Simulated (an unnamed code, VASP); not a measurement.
# ReSe2: VASP beside the unnamed code, part 2 of 2

Aim: how closely do two programs agree when they are given the same cell, functional and k mesh? The structure shown is the end of the unnamed-code relaxation below.

VASP 6.6.1 and the unnamed code.

So far: Starting point; the unnamed code: relaxation, PBE.

### 3. VASP: single point, PBE

Level of this step: VASP Kohn-Sham DFT of a periodic cell, PBE, VASP PAW PBE potentials, recommended, no spin polarisation; plane waves and PAW (Re, Se) (VASP).

The same cell, functional, mesh and smearing now go to VASP, with its own data sets.

Lines of VASP's logs that name or quote its potential files are left out.

File INCAR:

```
SYSTEM = ReSe2
ALGO     = Normal         ! electronic algorithm
DIPOL    = 0.5 0.5 0.318
EDIFF    = 1E-6           ! SCF threshold, eV
ENCUT    = 520            ! plane-wave cutoff, eV
GGA      = PE             ! functional
IDIPOL   = 3            
ISIF     = 2              ! what is computed and relaxed
ISMEAR   = -1             ! smearing method
LASPH    = .True.         ! aspherical terms in the spheres
LCHARG   = .False.        ! write CHGCAR
LDIPOL   = .True.       
LREAL    = .False.        ! projectors in reciprocal space
LWAVE    = .False.        ! write WAVECAR
NBANDS   = 16             ! bands
NELM     = 100            ! most SCF steps
PREC     = Accurate       ! precision mode
SIGMA    = 0.02           ! smearing width, eV
```

File POSCAR:

```
ReSe2
1.0
    3.2066762216      0.0000000000      0.0000000000
   -1.6033381108      2.7770630696      0.0000000000
    0.0000000000      0.0000000000     29.9469055630
Re Se
1 2
Direct
    0.0000000000      0.0000000000      0.3184544851
    0.3333333333      0.6666666667      0.3772220852
    0.6666666667      0.3333333333      0.2596868850
```

File KPOINTS:

```
k-points
0
Gamma
  6 6 1
  0 0 0
```

PAW data sets: Re and Se (PBE family, release 64).

Started as:

```console
mpirun -np 1 vasp_std > vasp.out
```

Numbers of over 12 decimals in the logs are rounded to 6 here.

The program printed:

```text
[banner, memory and clock lines left out]
POSCAR found type information on POSCAR ReSe
 POSCAR found :  2 types and       3 ions
 LDA part: xc-table for (Slater+PW92), standard interpolation
 POSCAR, INCAR and KPOINTS ok, starting setup
 FFT: planning ... GRIDC
 FFT: planning ... GRID_SOFT
 FFT: planning ... GRID
 WAVECAR not read
 entering main loop
N       E                     dE             d eps       ncg     rms          rms(c)
DAV:   1     0.113649502738E+03    0.11365E+03   -0.62482E+03   336   0.853E+02
DAV:   2    -0.949509402996E+01   -0.12314E+03   -0.11512E+03   384   0.165E+02
DAV:   3    -0.201727681170E+02   -0.10678E+02   -0.10564E+02   376   0.641E+01
DAV:   4    -0.204921499129E+02   -0.31938E+00   -0.28752E+00   328   0.958E+00
DAV:   5    -0.205130823232E+02   -0.20932E-01   -0.20921E-01   344   0.239E+00    0.266E+01
DAV:   6    -0.199934764404E+02    0.51961E+00   -0.66231E+00   368   0.548E+01    0.707E+00
DAV:   7    -0.201644127216E+02   -0.17094E+00   -0.67926E+00   336   0.557E+01    0.104E+01
DAV:   8    -0.194481114553E+02    0.71630E+00   -0.17757E+00   352   0.286E+01    0.778E-01
DAV:   9    -0.194493323247E+02   -0.12209E-02   -0.11270E-01   360   0.376E+00    0.433E-01
DAV:  10    -0.194478846887E+02    0.14476E-02   -0.42336E-03   376   0.409E-01    0.230E-01
DAV:  11    -0.194475338114E+02    0.35088E-03   -0.49301E-04   328   0.276E-01    0.524E-02
DAV:  12    -0.194474361442E+02    0.97667E-04   -0.10530E-04   344   0.862E-02    0.171E-02
DAV:  13    -0.194474435886E+02   -0.74445E-05   -0.28254E-05   304   0.404E-02    0.114E-02
DAV:  14    -0.194475094202E+02   -0.65832E-04   -0.43360E-05   288   0.434E-02    0.597E-03
DAV:  15    -0.194475875539E+02   -0.78134E-04   -0.13655E-05   264   0.223E-02    0.272E-03
DAV:  16    -0.194476211106E+02   -0.33557E-04   -0.38589E-06   256   0.134E-02    0.254E-03
DAV:  17    -0.194476454947E+02   -0.24384E-04   -0.73886E-07   216   0.795E-03    0.318E-03
DAV:  18    -0.194476587214E+02   -0.13227E-04   -0.71005E-07   240   0.898E-03    0.219E-03
DAV:  19    -0.194476616246E+02   -0.29032E-05   -0.11784E-07   232   0.765E-03    0.148E-03
DAV:  20    -0.194476679152E+02   -0.62906E-05   -0.33800E-07   224   0.346E-03    0.109E-03
DAV:  21    -0.194476692291E+02   -0.13139E-05   -0.65341E-08   256   0.552E-03    0.907E-04
DAV:  22    -0.194476707236E+02   -0.14944E-05   -0.37485E-08   208   0.260E-03    0.954E-04
DAV:  23    -0.194476722173E+02   -0.14937E-05   -0.54945E-08   216   0.343E-03    0.328E-04
DAV:  24    -0.194476723777E+02   -0.16040E-06   -0.14346E-08   224   0.172E-03
   1 F= -.19447672E+02 E0= -.19443375E+02  d E =-.859557E-02
```

Hardware: 1 MPI rank of an x86-64 processor (model not recorded), shared host.

OUTCAR, selected parts (step 3):

```text
 ion  position               nearest neighbor table
   1  0.000  0.000  0.318-   3 2.55   2 2.55   3 2.55   2 2.55   3 2.55   2 2.55
   2  0.333  0.667  0.377-   1 2.55   1 2.55   1 2.55
   3  0.667  0.333  0.260-   1 2.55   1 2.55   1 2.55

----------------------------------------------------------------------------------------

  volume of cell :     266.6814

  direct lattice vectors                    reciprocal lattice vectors
     3.206676222  0.000000000  0.000000000     0.311849383  0.180046325  0.000000000
    -1.603338111  2.777063070  0.000000000     0.000000000  0.360092650  0.000000000
     0.000000000  0.000000000 29.946905563     0.000000000  0.000000000  0.033392432

 Following reciprocal coordinates:
            Coordinates               Weight
  0.000000  0.000000  0.000000      1.000000
  0.166667  0.000000  0.000000      6.000000
  0.333333  0.000000  0.000000      6.000000
  0.500000  0.000000  0.000000      3.000000
  0.166667  0.166667  0.000000      6.000000
  0.333333  0.166667  0.000000     12.000000
  0.333333  0.333333  0.000000      2.000000
   k-points           NKPTS =      7   k-points in BZ     NKDIM =      7   number of bands    NBANDS=     16
   number of dos      NEDOS =    301   number of ions     NIONS =      3
   total plane-waves  NPLWV = 129024
   dimension x,y,z NGX =    24 NGY =   24 NGZ =  224
   dimension x,y,z NGXF=    48 NGYF=   48 NGZF=  448
   ions per type =               1   2
   NGX,Y,Z   is equivalent  to a cutoff of  12.44, 12.44, 12.44 a.u.
   NGXF,Y,Z  is equivalent  to a cutoff of  24.88, 24.88, 24.87 a.u.
 SYSTEM =  ReSe2
   PREC   = accura    normal or accurate (medium, high low for compatibility)
   ISTART =      0    job   : 0-new  1-cont  2-samecut
   ICHARG =      2    charge: 1-file 2-atom 10-const
   ISPIN  =      1    spin polarized calculation?
   LNONCOLLINEAR =      F non collinear calculations
   LSORBIT =      F    spin-orbit coupling
   LASPH  =      T    aspherical Exc in radial PAW
   ENCUT  =  520.0 eV  38.22 Ry    6.18 a.u.   5.96  5.96 55.68*2*pi/ulx,y,z
   NELM   =    100;   NELMIN=  2; NELMDL= -5     # of ELM steps
   EDIFF  = 0.1E-05   stopping-criterion for ELM
   LREAL  =      F    real-space projection
   EDIFFG = 0.1E-04   stopping-criterion for IOM
   NSW    =      0    number of steps for IOM
   IBRION =     -1    ionic relax: 0-MD 1-quasi-New 2-CG
   NFREE  =      0    steps in history (QN), initial steepest desc. (CG)
   ISIF   =      2    stress and relaxation
   ISYM   =      2    0-nonsym 1-usesym 2-fastsym
   POTIM  = 0.5000    time-step for ionic-motion
   TEBEG  =    0.0;   TEEND  =   0.0 temperature during run
   PSTRESS=    0.0 pullay stress
   NELECT =      19.0000    total number of electrons
   NUPDOWN=      -1.0000    fix difference up-down
   EMIN   =  10.00;   EMAX   =-10.00  energy-range for DOS
   EFERMI =   0.00;   METHOD = LEGACY
   ISMEAR =    -1;   SIGMA  =   0.02  broadening in eV -4-tet -1-fermi 0-gaus
   EFERMI_NEDOS =   21; number of points for ismear=-14 and -15
   IALGO  =     38    algorithm
   IMIX   =      4    mixing-type and parameters
     AMIX     =   0.40;   BMIX     =  1.00
     AMIX_MAG =   1.60;   BMIX_MAG =  1.00
  volume/ion in A,a.u.               =      88.89       599.89
  Fermi-wavevector in a.u.,A,eV,Ry     =   0.678675  1.282510  6.266838  0.460600
  Thomas-Fermi vector in A             =   1.756648
   LORBIT       =      0    0 simple, 1 ext, 2 COOP (PROOUT), +10 PAW based schemes
   GGA     = PE    functional components
   LHFCALC =     F    Hartree Fock is set to
   AEXX    =    0.0000 exact exchange contribution
   IVDW    =     0    specifies the selected vdW correction
[...]
NGX is ok and might be reduce to    24
   NGX = 11   NGY = 11   NGZ =111

 dipolmoment           0.000000      0.000000     -0.000010 electrons x Angstroem

 number of electron      19.0000002 magnetization

 dipolmoment           0.000000      0.000000      0.000003 electrons x Angstroem

 Free energy of the ion-electron system (eV)
  ---------------------------------------------------
  PAW double counting   =      1478.50052948    -1391.57148636
  entropy T*S    EENTRO =        -0.00859557
  ext. energy  EPLUGINS =         0.00000000
  ---------------------------------------------------
  free energy    TOTEN  =       -19.44767238 eV

  energy without entropy =      -19.43907681  energy(sigma->0) =      -19.44337459

 E-fermi :  -2.0795

 val. band max:       -2.2240601688   @ k =   0.1667   0.0000   0.0000
 cond. band min:      -2.0655756207   @ k =   0.3333   0.1667   0.0000
 fundamental gap:      0.1584845481
 Fermi energy:        -2.0794705586

 k-point     1 :       0.0000    0.0000    0.0000
  band No.  band energies     occupation
      1     -17.8010      2.00000
      2     -16.8165      2.00000
      3      -9.4107      2.00000
      4      -5.6780      2.00000
      5      -5.6327      2.00000
      6      -5.6327      2.00000
      7      -4.3295      2.00000
      8      -3.5147      2.00000
      9      -3.5147      2.00000
     10      -1.4620      0.00000
     11      -1.4620      0.00000
     12       1.0102      0.00000
     13       1.0102      0.00000
     14       1.3767      0.00000
     15       1.8155      0.00000
     16       2.3318      0.00000

 k-point     2 :       0.1667    0.0000    0.0000
  band No.  band energies     occupation
      1     -17.3556      2.00000
      2     -16.5630      2.00000
      3      -8.8205      2.00000
      4      -6.9392      2.00000
      5      -5.4384      2.00000
      6      -5.3495      2.00000
      7      -4.7225      2.00000
      8      -4.0626      2.00000
      9      -3.9641      2.00000
     10      -2.2241      1.99855
     11      -1.2887      0.00000
     12      -0.3743      0.00000
     13       0.7609      0.00000
     14       2.0743      0.00000
     15       2.4125      0.00000
     16       2.8845      0.00000

 k-point     3 :       0.3333    0.0000    0.0000
  band No.  band energies     occupation
      1     -16.2799      2.00000
      2     -15.9133      2.00000
      3      -8.3610      2.00000
      4      -7.8558      2.00000
      5      -7.1586      2.00000
      6      -5.7160      2.00000
      7      -5.4194      2.00000
      8      -4.8075      2.00000
      9      -3.6596      2.00000
     10      -1.9486      0.00287
     11      -1.4942      0.00000
     12       0.1690      0.00000
     13       0.7298      0.00000
     14       2.5638      0.00000
     15       3.5119      0.00000
     16       3.9505      0.00000

------------------------ aborting loop because EDIFF is reached ----------------------------------------

 vacuum level on the upper side and lower side of the slab       (xc-potential included)        -0.008        -0.008

  FORCE on cell =-STRESS in cart. coord.  units (eV):
  Direction    XX          YY          ZZ          XY          YZ          ZX
  --------------------------------------------------------------------------------------
  augment     1.12368     1.12370    -0.00304     0.00001    -0.00000     0.00000
  -------------------------------------------------------------------------------------
  Total        0.1010588      0.1010588      0.1324966      0.0000000      0.0000000     -0.0000000
  in kB        0.6071442      0.6071442      0.7960174      0.0000000      0.0000000     -0.0000000
  external PRESSURE =       0.6701020 kB  Pullay stress =       0.0000000 kB

 VOLUME and BASIS-vectors are now :
 -----------------------------------------------------------------------------
  energy-cutoff  :      520.00
  volume of cell :      266.68
      direct lattice vectors                 reciprocal lattice vectors
     3.206676222  0.000000000  0.000000000     0.311849383  0.180046325  0.000000000
    -1.603338111  2.777063070  0.000000000     0.000000000  0.360092650  0.000000000
     0.000000000  0.000000000 29.946905563     0.000000000  0.000000000  0.033392432

 POSITION                                       TOTAL-FORCE (eV/Angst)
 -----------------------------------------------------------------------------------
      0.00000      0.00000      9.53673        -0.000000     -0.000000      0.000000
     -0.00000      1.85138     11.29663         0.000000      0.000000      0.041936
      1.60334      0.92569      7.77682        -0.000000      0.000000     -0.041936
 -----------------------------------------------------------------------------------
    total drift:                               -0.000000     -0.000000      0.000038

  FREE ENERGIE OF THE ION-ELECTRON SYSTEM (eV)
  ---------------------------------------------------
  free  energy   TOTEN  =       -19.4476723777 eV

  energy  without entropy=      -19.4390768098  energy(sigma->0) =      -19.44337459

 vacuum level on the upper side and lower side of the slab         2.299         2.299

[... 4 further parts left out ...]
```

This run has no spin polarisation, so a moment on Re, if there is one, isn't seen. Its electron count is odd, so without a moment it is a metal by construction.

### 4. Differences

Known differences besides the potentials themselves: the unnamed code cuts the interaction across the vacuum, VASP repeats the sheet with a dipole correction (LDIPOL); the data sets hold 47 valence electrons in the unnamed code (on its default PAW (the set named soft_2) files) and 19 in VASP; the cutoff is 420 eV in the unnamed code and 520 eV in VASP. Total energies have different zeros and are not compared.

The largest component of a force difference here is 41 meV/Å. Where the cell holds vacuum, a pressure given here is an average over it and none of the material.

### 5. What came out

```json
{"r.m.s. force difference (single point, PBE)": "19 meV/Å"}
```

In words: The r.m.s. force difference is 19 meV/Å (single point, PBE), beyond the 12 meV/Å picked in this series as the mark of a large difference. The data sets hold unlike numbers of valence electrons (47 in the unnamed code and 19 in VASP), so part of the differences may come from the potentials. What causes the difference of the single point, PBE pair stays open here. How closely two codes agree says nothing of how well the functional describes the real material.

[Lines on the potential files, build, host, timing and source positions are cut from VASP's logs without a mark.]

[Logs are printed without paths, hosts, clocks, repeated set-up lines and the standing remarks that a program may print on its own settings, such as how far it seeks lower states.]

[Hosts, paths, dates, database ids (printed as entryN), source tags and the programs' standing remarks are cut or masked in the printed files.]

[VASP runs that did not converge can be left out without a line of their own.]
